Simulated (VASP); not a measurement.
Level of theory: PBE GGA, VASP's PBE PAW potentials (set 64) (plane waves; VASP).

The input files of a VASP run:

File QPOINTS:
```
k-points along high-symmetry lines
11
Line-mode
Cartesian
  0.000000   0.000000   0.000000 ! GAMMA
  0.134076   0.000000   0.041383 ! T

  0.134076   0.000000   0.041383 ! T
  0.134076  -0.141282   0.041383 ! H_2

  0.036199  -0.191162   0.041312 ! H_0
  0.066981  -0.130902  -0.058420 ! L

  0.066981  -0.130902  -0.058420 ! L
  0.000000   0.000000   0.000000 ! GAMMA

  0.000000   0.000000   0.000000 ! GAMMA
  0.000000  -0.191162  -0.000000 ! S_0

  0.085138  -0.166222   0.041347 ! S_2
  0.067095  -0.130902   0.099803 ! F

  0.067095  -0.130902   0.099803 ! F
  0.000000   0.000000   0.000000 ! GAMMA
```

POSCAR:
```
As
1
  11.1901381998  -5.7294948150  -0.0080719656
  11.1901381998   5.7294948150  -0.0080719656
   8.2634025261   0.0000000000   9.4743089946
As
54
direct
  0.0756899334   0.0756899334   0.0756899334
  0.0756899334   0.0756899334   0.4090232668
  0.0756899334   0.0756899334   0.7423566001
  0.0756899334   0.4090232668   0.0756899334
  0.0756899334   0.4090232668   0.4090232668
  0.0756899334   0.4090232668   0.7423566001
  0.0756899334   0.7423566001   0.0756899334
  0.0756899334   0.7423566001   0.4090232668
  0.0756899334   0.7423566001   0.7423566001
  0.4090232668   0.0756899334   0.0756899334
  0.4090232668   0.0756899334   0.4090232668
  0.4090232668   0.0756899334   0.7423566001
  0.4090232668   0.4090232668   0.0756899334
  0.4090232668   0.4090232668   0.4090232668
  0.4090232668   0.4090232668   0.7423566001
  0.4090232668   0.7423566001   0.0756899334
  0.4090232668   0.7423566001   0.4090232668
  0.4090232668   0.7423566001   0.7423566001
  0.7423566001   0.0756899334   0.0756899334
  0.7423566001   0.0756899334   0.4090232668
  0.7423566001   0.0756899334   0.7423566001
  0.7423566001   0.4090232668   0.0756899334
  0.7423566001   0.4090232668   0.4090232668
  0.7423566001   0.4090232668   0.7423566001
  0.7423566001   0.7423566001   0.0756899334
  0.7423566001   0.7423566001   0.4090232668
  0.7423566001   0.7423566001   0.7423566001
  0.2576433999   0.2576433999   0.2576433999
  0.2576433999   0.2576433999   0.5909767332
  0.2576433999   0.2576433999   0.9243100666
  0.2576433999   0.5909767332   0.2576433999
  0.2576433999   0.5909767332   0.5909767332
  0.2576433999   0.5909767332   0.9243100666
  0.2576433999   0.9243100666   0.2576433999
  0.2576433999   0.9243100666   0.5909767332
  0.2576433999   0.9243100666   0.9243100666
  0.5909767332   0.2576433999   0.2576433999
  0.5909767332   0.2576433999   0.5909767332
  0.5909767332   0.2576433999   0.9243100666
  0.5909767332   0.5909767332   0.2576433999
  0.5909767332   0.5909767332   0.5909767332
  0.5909767332   0.5909767332   0.9243100666
  0.5909767332   0.9243100666   0.2576433999
  0.5909767332   0.9243100666   0.5909767332
  0.5909767332   0.9243100666   0.9243100666
  0.9243100666   0.2576433999   0.2576433999
  0.9243100666   0.2576433999   0.5909767332
  0.9243100666   0.2576433999   0.9243100666
  0.9243100666   0.5909767332   0.2576433999
  0.9243100666   0.5909767332   0.5909767332
  0.9243100666   0.5909767332   0.9243100666
  0.9243100666   0.9243100666   0.2576433999
  0.9243100666   0.9243100666   0.5909767332
  0.9243100666   0.9243100666   0.9243100666
```

File KPOINTS:
```
Automatic mesh
0
Gamma
3 3 3
0 0 0
```

### INCAR
```
NSW=1
SIGMA=0.1
IBRION=6   # finite differences
NFREE=2
EDIFF=1E-7   # SCF stop (eV)
ALGO=Normal   # blocked Davidson
LWAVE=.FALSE.
PREC=Accurate
GGA=PE   # PBE
LPHON_DISPERSION=.TRUE.
ISIF=2   # forces and stress, cell fixed
LASPH=.TRUE.
POTIM=0.015
LREAL=.FALSE.
LMAXMIX=4   # l cut-off of mixed one-centre charges
NELM=100
SYSTEM=As
ISMEAR=1   # Methfessel-Paxton
LCHARG=.FALSE.
ENCUT=400
```

POTCAR, in this order: As (PBE.64 set). Program: vasp_std.

Output

**OUTCAR**
```
 ion  position               nearest neighbor table
   1  0.076  0.076  0.076-  36 2.56  48 2.56  52 2.56
   2  0.076  0.076  0.409-  34 2.56  46 2.56  53 2.56
   3  0.076  0.076  0.742-  35 2.56  47 2.56  54 2.56
   4  0.076  0.409  0.076-  51 2.56  30 2.56  46 2.56
   5  0.076  0.409  0.409-  49 2.56  28 2.56  47 2.56
   6  0.076  0.409  0.742-  50 2.56  29 2.56  48 2.56
   7  0.076  0.742  0.076-  54 2.56  33 2.56  49 2.56
   8  0.076  0.742  0.409-  52 2.56  31 2.56  50 2.56
   9  0.076  0.742  0.742-  53 2.56  32 2.56  51 2.56
  10  0.409  0.076  0.076-  45 2.56  30 2.56  34 2.56
  11  0.409  0.076  0.409-  43 2.56  28 2.56  35 2.56
  12  0.409  0.076  0.742-  44 2.56  29 2.56  36 2.56
  13  0.409  0.409  0.076-  33 2.56  39 2.56  28 2.56
  14  0.409  0.409  0.409-  31 2.56  37 2.56  29 2.56
  15  0.409  0.409  0.742-  32 2.56  38 2.56  30 2.56
  16  0.409  0.742  0.076-  42 2.56  36 2.56  31 2.56
  17  0.409  0.742  0.409-  40 2.56  34 2.56  32 2.56
  18  0.409  0.742  0.742-  41 2.56  35 2.56  33 2.56
  19  0.742  0.076  0.076-  54 2.56  39 2.56  43 2.56
  20  0.742  0.076  0.409-  52 2.56  37 2.56  44 2.56
  21  0.742  0.076  0.742-  53 2.56  38 2.56  45 2.56
  22  0.742  0.409  0.076-  42 2.56  48 2.56  37 2.56
  23  0.742  0.409  0.409-  40 2.56  46 2.56  38 2.56
  24  0.742  0.409  0.742-  41 2.56  47 2.56  39 2.56
...
```

OSZICAR:
```
       N       E                     dE             d eps       ncg     rms          rms(c)
DAV:   1     0.108453754356E+04    0.10845E+04   -0.91653E+04  1956   0.113E+03
DAV:   2    -0.127591986061E+03   -0.12121E+04   -0.11689E+04  2301   0.195E+02
DAV:   3    -0.248067974649E+03   -0.12048E+03   -0.11754E+03  2349   0.591E+01
DAV:   4    -0.252604093606E+03   -0.45361E+01   -0.44523E+01  2456   0.107E+01
DAV:   5    -0.252779224942E+03   -0.17513E+00   -0.17366E+00  2480   0.175E+00    0.162E+01
DAV:   6    -0.252575981639E+03    0.20324E+00   -0.18485E-01  2368   0.931E-01    0.975E+00
DAV:   7    -0.252471788997E+03    0.10419E+00   -0.28598E-01  2296   0.128E+00    0.440E-01
DAV:   8    -0.252475679592E+03   -0.38906E-02   -0.14220E-02  2312   0.237E-01    0.173E-01
DAV:   9    -0.252477269795E+03   -0.15902E-02   -0.28994E-03  2432   0.111E-01    0.391E-02
DAV:  10    -0.252477261153E+03    0.86419E-05   -0.17066E-04  2376   0.263E-02    0.227E-02
DAV:  11    -0.252477271954E+03   -0.10800E-04   -0.65629E-05  2320   0.154E-02    0.634E-03
DAV:  12    -0.252477276243E+03   -0.42890E-05   -0.54544E-06  2360   0.442E-03    0.241E-03
DAV:  13    -0.252477277774E+03   -0.15314E-05   -0.13484E-06  2248   0.249E-03    0.898E-04
DAV:  14    -0.252477277760E+03    0.14430E-07   -0.10187E-07  1440   0.651E-04
   1 F= -.25247728E+03 E0= -.25247662E+03  d E =-.196463E-02
 Found     1 degrees of freedom:
       N       E                     dE             d eps       ncg     rms          rms(c)
DAV:   1    -0.252475942778E+03    0.13350E-02   -0.10097E-01  3490   0.590E-01    0.839E-02
DAV:   2    -0.252476437695E+03   -0.49492E-03   -0.60207E-03  3880   0.127E-01    0.260E-02
DAV:   3    -0.252476441145E+03   -0.34493E-05   -0.15605E-04  4160   0.228E-02    0.152E-02
DAV:   4    -0.252476439196E+03    0.19491E-05   -0.15703E-05  3976   0.739E-03    0.734E-03
DAV:   5    -0.252476438370E+03    0.82524E-06   -0.19310E-06  3920   0.289E-03    0.303E-03
DAV:   6    -0.252476438055E+03    0.31516E-06   -0.25583E-07  2792   0.111E-03    0.120E-03
DAV:   7    -0.252476438064E+03   -0.89731E-08   -0.10443E-07  2224   0.620E-04
   2 F= -.25247644E+03 E0= -.25247579E+03  d E =-.193452E-02
       N       E                     dE             d eps       ncg     rms          rms(c)
DAV:   1    -0.252474800645E+03    0.16374E-02   -0.33955E-01  3324   0.104E+00    0.170E-01
DAV:   2    -0.252476556450E+03   -0.17558E-02   -0.21197E-02  3888   0.234E-01    0.519E-02
DAV:   3    -0.252476579677E+03   -0.23227E-04   -0.57959E-04  4170   0.437E-02    0.293E-02
DAV:   4    -0.252476582645E+03   -0.29686E-05   -0.59661E-05  3928   0.142E-02    0.137E-02
DAV:   5    -0.252476585786E+03   -0.31408E-05   -0.61457E-06  3957   0.523E-03    0.576E-03
DAV:   6    -0.252476586735E+03   -0.94900E-06   -0.10519E-06  4096   0.211E-03    0.232E-03
DAV:   7    -0.252476586748E+03   -0.12909E-07   -0.23864E-07  2496   0.961E-04
   3 F= -.25247659E+03 E0= -.25247592E+03  d E =-.199669E-02
```

OUTCAR:
```
------------------------ aborting loop because EDIFF is reached ----------------------------------------
  FORCE on cell =-STRESS in cart. coord.  units (eV):
  Direction    XX          YY          ZZ          XY          YZ          ZX
  --------------------------------------------------------------------------------------
  Total        1.1342888     -0.5207537     -0.3643962      0.0000000      0.0000000      0.4749669
  in kB        1.4949676     -0.6863419     -0.4802661      0.0000000      0.0000000      0.6259958
  external PRESSURE =       0.1094532 kB  Pullay stress =       0.0000000 kB
  volume of cell :     1215.63
      direct lattice vectors                 reciprocal lattice vectors
    11.190138200 -5.729494815 -0.008071966     0.044654106 -0.087267729 -0.038946888
    11.190138200  5.729494815 -0.008071966     0.044654106  0.087267729 -0.038946888
     8.263402526  0.000000000  9.474308995     0.000076089  0.000000000  0.105482230
 POSITION                                       TOTAL-FORCE (eV/Angst)
 -----------------------------------------------------------------------------------
      2.30442      0.00000      0.71589         0.098012     -0.000000     -0.001738
      5.07389      0.00000      3.87399        -0.004952     -0.000000     -0.001855
      7.82835      0.00000      7.03209        -0.004968     -0.000000     -0.001721
      6.04946      1.90983      0.71320        -0.005183     -0.000786     -0.001683
      8.80393      1.90983      3.87130        -0.005052      0.000184     -0.001487
     11.55840      1.90983      7.02940         0.001098     -0.005274     -0.000050
      9.77951      3.81966      0.71051        -0.005230     -0.000689     -0.001762
     12.53398      3.81966      3.86861         0.001107     -0.005045     -0.001051
     15.28845      3.81966      7.02671        -0.005055      0.000109     -0.001534
      6.04946     -1.90983      0.71320        -0.005183      0.000786     -0.001683
      8.80393     -1.90983      3.87130        -0.005052     -0.000184     -0.001487
     11.55840     -1.90983      7.02940         0.001098      0.005274     -0.000050
      9.77951      0.00000      0.71051        -0.004977     -0.000000     -0.001617
     12.53398      0.00000      3.86861        -0.004585     -0.000000     -0.001236
     15.28845      0.00000      7.02671        -0.007937     -0.000000      0.003204
     13.50956      1.90983      0.70782        -0.002022      0.000718      0.002747
     16.26402      1.90983      3.86592        -0.005437      0.002535     -0.002763
     19.01849      1.90983      7.02402        -0.005437     -0.000535     -0.001545
      9.77951     -3.81966      0.71051        -0.005230      0.000689     -0.001762
     12.53398     -3.81966      3.86861         0.001107      0.005045     -0.001051
     15.28845     -3.81966      7.02671        -0.005055     -0.000109     -0.001534
     13.50956     -1.90983      0.70782        -0.002022     -0.000718      0.002747
     16.26402     -1.90983      3.86592        -0.005437     -0.002535     -0.002763
     19.01849     -1.90983      7.02402        -0.005437      0.000535     -0.001545
     17.23960      0.00000      0.70513        -0.004985     -0.000000     -0.001524
     19.99407      0.00000      3.86323        -0.007934     -0.000000      0.000831
     22.74854      0.00000      7.02133        -0.004581     -0.000000     -0.001240
      7.89514      0.00000      2.43683         0.004969     -0.000000      0.001460
     10.64961      0.00000      5.59494         0.004477     -0.000000      0.001258
     13.40408      0.00000      8.75304         0.004986     -0.000000     -0.000710
     11.62519      1.90983      2.43414         0.004398     -0.000082      0.001367
     14.37966      1.90983      5.59225         0.003543      0.000747      0.001167
     17.13412      1.90983      8.75035         0.005417      0.000585      0.001396
     15.35523      3.81966      2.43145         0.003624     -0.000773      0.001569
     18.10970      3.81966      5.58956         0.004964      0.000008      0.001980
     20.86417      3.81966      8.74766        -0.024566     -0.019669     -0.015119
     11.62519     -1.90983      2.43414         0.004398      0.000082      0.001367
     14.37966     -1.90983      5.59225         0.003543     -0.000747      0.001167
     17.13412     -1.90983      8.75035         0.005417     -0.000585      0.001396
     15.35523      0.00000      2.43145         0.004048     -0.000000      0.000596
     18.10970      0.00000      5.58956         0.006574     -0.000000      0.000159
     20.86417      0.00000      8.74766         0.003594     -0.000000     -0.000520
     19.08528      1.90983      2.42876         0.005364     -0.000575      0.001508
     21.83975      1.90983      5.58686         0.002148     -0.001906      0.001298
     24.59421      1.90983      8.74497         0.005416      0.000213      0.001740
     15.35523     -3.81966      2.43145         0.003624      0.000773      0.001569
     18.10970     -3.81966      5.58956         0.004964     -0.000008      0.001980
     20.86417     -3.81966      8.74766        -0.024566      0.019669     -0.015119
     19.08528     -1.90983      2.42876         0.005364      0.000575      0.001508
     21.83975     -1.90983      5.58686         0.002148      0.001906      0.001298
     24.59421     -1.90983      8.74497         0.005416     -0.000213      0.001740
     22.81533      0.00000      2.42607        -0.050635     -0.000000      0.025916
     25.56979      0.00000      5.58417         0.005537     -0.000000      0.001624
     28.32426      0.00000      8.74228         0.005168     -0.000000      0.001554
 -----------------------------------------------------------------------------------
    total drift:                                0.000167     -0.000000      0.000036
  FREE ENERGIE OF THE ION-ELECTRON SYSTEM (eV)
  ---------------------------------------------------
  free  energy   TOTEN  =      -252.4765867482 eV

  energy  without entropy=     -252.4745900605  energy(sigma->0) =     -252.47592119
```
(Selected blocks of OUTCAR.)

The cell is a supercell, built from As (a7).
